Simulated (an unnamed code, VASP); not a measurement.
**Cross-check of Si between VASP and the unnamed code**

One calculation is typed for both programs; each brings its own data sets. How far apart do they land? The cell is taken from a series of runs on this material, whose earlier steps may have relaxed, scaled, displaced or heated it; both programs get it as it stands.

Calculated with the unnamed code; plane waves, with VASP 6.6.1 beside it; HSE06.

## (1) The structure

It takes space group R-3m (No. 166, trigonal). Conventional cell: a = 3.880 Å, b = 3.880 Å, c = 9.366 Å, α = 90.00°, β = 90.00°, γ = 120.00°. Nearest to Si lie 4 Si at 2.35 to 2.37 Å.

Structure file:

```xyz
6
Lattice="3.8804 0.0000 0.0000 -1.9402 3.3606 0.0000 0.0000 0.0000 9.3659" Properties=species:S:1:pos:R:3 pbc="T T T"
Si    0.0000    0.0000    4.6768
Si    0.0000    0.0000    7.0307
Si    0.0000    2.2404    7.7987
Si    0.0000    2.2404    0.7867
Si    1.9402    1.1202    1.5548
Si    1.9402    1.1202    3.9087
```

## (2) VASP: single point, HSE06

A single point takes one fixed geometry, so differences don't come from the geometry; what else differs is listed under the comparison.

Lines of VASP's logs that name or quote its potential files are left out.

The run reads the wave functions of an earlier VASP run, which isn't shown here.

File INCAR:

```
SYSTEM = Si
PREC = Accurate
ENCUT = 400
EDIFF = 1E-06
NELM = 100
ISMEAR = -1
SIGMA = 0.02
LREAL = .FALSE.
ALGO = Normal
LHFCALC = .TRUE.
AEXX = 0.25
GGA = PE
HFSCREEN = 0.208
LASPH = .TRUE.
NBANDS = 18
PRECFOCK = Fast
LORBIT = 11
LWAVE = .FALSE.
LCHARG = .FALSE.
KPAR = 8
ISIF = 2
```

File POSCAR:

```
Si
1.0
    3.8804290900      0.0000000000      0.0000000000
   -1.9402145450      3.3605501695      0.0000000000
    0.0000000000      0.0000000000      9.3659356247
Si
6
Direct
    0.0000000000      0.0000000000      0.4993365506
    0.0000000000      0.0000000000      0.7506634494
    0.3333333333      0.6666666667      0.8326698839
    0.3333333333      0.6666666667      0.0839967827
    0.6666666667      0.3333333333      0.1660032173
    0.6666666667      0.3333333333      0.4173301161
```

File KPOINTS:

```
Automatic mesh
0
Gamma
6 6 2
0 0 0
```

Potentials, in the order of the species: Si (PBE family, release 64).

Run with:

```
mpirun -np 8 vasp_std
```

Numbers of over 12 decimals in the logs are rounded to 6 here.

Log:

```text
[banner, memory and clock lines left out]
running    8 mpi-ranks, on    1 nodes
 distrk:  each k-point on    1 cores,    8 groups
 distr:  one band on    1 cores,    1 groups

 POSCAR found type information on POSCAR Si
 POSCAR found :  1 types and       6 ions
|                                                                             |
|           W    W    AA    RRRRR   N    N  II  N    N   GGGG   !!!           |
|           W    W   A  A   R    R  NN   N  II  NN   N  G    G  !!!           |
|           W    W  A    A  R    R  N N  N  II  N N  N  G       !!!           |
|           W WW W  AAAAAA  RRRRR   N  N N  II  N  N N  G  GGG   !            |
|           WW  WW  A    A  R   R   N   NN  II  N   NN  G    G                |
|           W    W  A    A  R    R  N    N  II  N    N   GGGG   !!!           |
|                                                                             |
|     For optimal performance we recommend to set                             |
|       NCORE = 2 up to number-of-cores-per-socket                            |
|     NCORE specifies how many cores store one orbital (NPAR=cpu/NCORE).      |
|     This setting can greatly improve the performance of VASP for DFT.       |
|     The default, NCORE=1 might be grossly inefficient on modern             |
|     multi-core architectures or massively parallel machines. Do your        |
|     Unfortunately you need to use the default for GW and RPA                |
|     calculations (for HF NCORE is supported but not extensively tested      |
|     yet).                                                                   |
|                                                                             |

 LDA part: xc-table for (Slater+PW92), standard interpolation
 found WAVECAR, reading the header
 POSCAR, INCAR and KPOINTS ok, starting setup
 FFT: planning ... GRIDC
 FFT: planning ... GRID_SOFT
 FFT: planning ... GRID
 reading WAVECAR
 the WAVECAR file was read successfully
 initial charge from wavefunction
 entering main loop
       N       E                     dE             d eps       ncg     rms          rms(c)
DAV:   1    -0.376057333708E+02   -0.37606E+02   -0.11192E+00   504   0.672E+00    0.594E+00
DAV:   2    -0.376150251451E+02   -0.92918E-02   -0.33904E-02   608   0.110E+00    0.385E+00
DAV:   3    -0.376138942023E+02    0.11309E-02   -0.95512E-04   624   0.159E-01    0.230E+00
DAV:   4    -0.376133255470E+02    0.56866E-03   -0.13621E-04   584   0.688E-02    0.133E+00
DAV:   5    -0.376131188500E+02    0.20670E-03   -0.51124E-05   568   0.423E-02    0.759E-01
DAV:   6    -0.376130507119E+02    0.68138E-04   -0.19430E-05   546   0.254E-02    0.433E-01
DAV:   7    -0.376130272696E+02    0.23442E-04   -0.76124E-06   566   0.156E-02    0.245E-01
DAV:   8    -0.376130205912E+02    0.66785E-05   -0.23544E-06   374   0.868E-03    0.141E-01
DAV:   9    -0.376130185800E+02    0.20111E-05   -0.10487E-06   310   0.598E-03    0.801E-02
DAV:  10    -0.376130181394E+02    0.44062E-06   -0.40507E-07   300   0.381E-03
   1 F= -.37613018E+02 E0= -.37613018E+02  d E =-.536628E-11
```

From OUTCAR (step 2):

```text
ion  position               nearest neighbor table
   1  0.000  0.000  0.499-   2 2.35   6 2.37   6 2.37   6 2.37
   2  0.000  0.000  0.751-   1 2.35   3 2.37   3 2.37   3 2.37
   3  0.333  0.667  0.833-   4 2.35   2 2.37   2 2.37   2 2.37
   4  0.333  0.667  0.084-   3 2.35   5 2.37   5 2.37   5 2.37
   5  0.667  0.333  0.166-   6 2.35   4 2.37   4 2.37   4 2.37
   6  0.667  0.333  0.417-   5 2.35   1 2.37   1 2.37   1 2.37

  LATTYP: Found a hexagonal cell.
 ALAT       =     3.8804290900
 C/A-ratio  =     2.4136340099

 Subroutine GETGRP returns: Found 12 space group operations
 (whereof  6 operations were pure point group operations)

The static configuration has the point symmetry C_3v.
 The point group associated with its full space group is D_3d.

 Found     14 irreducible k-points:

   k-points           NKPTS =     14   k-points in BZ     NKDIM =     72   number of bands    NBANDS=     18

   dimension x,y,z NGX =    28 NGY =   28 NGZ =   64
   dimension x,y,z NGXF=    56 NGYF=   56 NGZF=  128

   ENCUT  =  400.0 eV  29.40 Ry    5.42 a.u.   6.33  6.33 15.27*2*pi/ulx,y,z

   NELECT =      24.0000    total number of electrons

 k-points in reciprocal lattice and weights: Automatic mesh
   0.00000000  0.00000000  0.00000000       0.014
   0.16666667  0.00000000  0.00000000       0.083
   0.33333333  0.00000000  0.00000000       0.083
   0.50000000 -0.00000000  0.00000000       0.042
   0.16666667  0.16666667  0.00000000       0.083
   0.33333333  0.16666667  0.00000000       0.167
   0.33333333  0.33333333  0.00000000       0.028
   0.00000000  0.00000000  0.50000000       0.014
   0.16666667  0.00000000  0.50000000       0.083
[...]
0.33333333  0.16666667  0.50000000       0.167
   0.33333333  0.33333333  0.50000000       0.028

  exchange ACFDT corr.  =         0.00000000  see jH, gK, PRB 81, 115126

 average (electrostatic) potential at core
       1 -79.7329       2 -79.7329       3 -79.7329       4 -79.7329       5 -79.7329
       6 -79.7329

 E-fermi :   5.8374

 k-point     1 :       0.0000    0.0000    0.0000
  band No.  band energies     occupation
    ...
      8       4.1549      2.00000
      9       4.1549      2.00000
     10       5.2609      2.00000
     11       5.2609      2.00000
     12       5.4059      2.00000
     13       7.5731      0.00000
     14       7.5731      0.00000
     15       8.5661      0.00000
     16       8.5661      0.00000
     17       8.6954      0.00000
    ...

 k-point     2 :       0.1667    0.0000    0.0000
  band No.  band energies     occupation
    ...
      8       3.0862      2.00000
      9       3.2837      2.00000
     10       4.1202      2.00000
     11       4.5846      2.00000
     12       4.9154      2.00000
     13       7.9151      0.00000
     14       8.5131      0.00000
     15       8.6189      0.00000
     16       9.2269      0.00000
     17       9.5294      0.00000
    ...

 k-point     3 :       0.3333    0.0000    0.0000
  band No.  band energies     occupation
    ...
      8       2.0038      2.00000
      9       2.4593      2.00000
     10       3.5802      2.00000
     11       3.7279      2.00000
     12       3.7391      2.00000
     13       6.8433      0.00000
     14       8.0626      0.00000
     15       8.1609      0.00000
     16       8.3144      0.00000
     17       9.7638      0.00000
    ...

  Total       -1.6153316     -1.6153316     -0.0537268      0.0000000      0.0000000      0.0000000
  in kB      -21.1900008    -21.1900008     -0.7047914      0.0000000      0.0000000      0.0000000
  external PRESSURE =     -14.3615977 kB  Pullay stress =       0.0000000 kB

  energy-cutoff  :      400.00
  volume of cell :      122.14
      direct lattice vectors                 reciprocal lattice vectors
     3.880429090  0.000000000  0.000000000     0.257703459  0.148785162  0.000000000
    -1.940214545  3.360550170  0.000000000     0.000000000  0.297570323  0.000000000
     0.000000000  0.000000000  9.365935625     0.000000000  0.000000000  0.106769899

 POSITION                                       TOTAL-FORCE (eV/Angst)
 -----------------------------------------------------------------------------------
      0.00000      0.00000      4.67675         0.000000     -0.000000      0.007426
      0.00000      0.00000      7.03067         0.000000      0.000000     -0.007426
     -0.00000      2.24037      7.79873         0.000000     -0.000000      0.007426
     -0.00000      2.24037      0.78671         0.000000      0.000000     -0.007426
      1.94021      1.12018      1.55478        -0.000000     -0.000000      0.007426
      1.94021      1.12018      3.90869        -0.000000      0.000000     -0.007426
 -----------------------------------------------------------------------------------
    total drift:                                0.000000      0.000000      0.000000

  FREE ENERGIE OF THE ION-ELECTRON SYSTEM (eV)
  ---------------------------------------------------
  free  energy   TOTEN  =       -37.6130181394 eV

  energy  without entropy=      -37.6130181394  energy(sigma->0) =      -37.61301814

 total charge
# of ion       s       p       d       tot
------------------------------------------
    1        0.759   0.952   0.000   1.711
    2        0.759   0.952   0.000   1.711
    3        0.759   0.952   0.000   1.711
    4        0.759   0.952   0.000   1.711
    5        0.759   0.952   0.000   1.711
    6        0.759   0.952   0.000   1.711
--------------------------------------------------
tot          4.553   5.712   0.000  10.265

[... 3 further parts left out ...]
```

The run ends at a pressure of -1.44 GPa, with forces up to 0.0074 eV/Å.

(Part 1 of 2 ends here.)

[Lines on the potential files, build, host, timing and source positions are cut from VASP's logs without a mark.]

[Logs are printed without paths, hosts, clocks, repeated set-up lines and the standing remarks that a program may print on its own settings, such as how far it seeks lower states.]

[Hosts, paths, dates, database ids (printed as entryN), source tags and the programs' standing remarks are cut or masked in the printed files.]

[VASP runs that did not converge can be left out without a line of their own.]
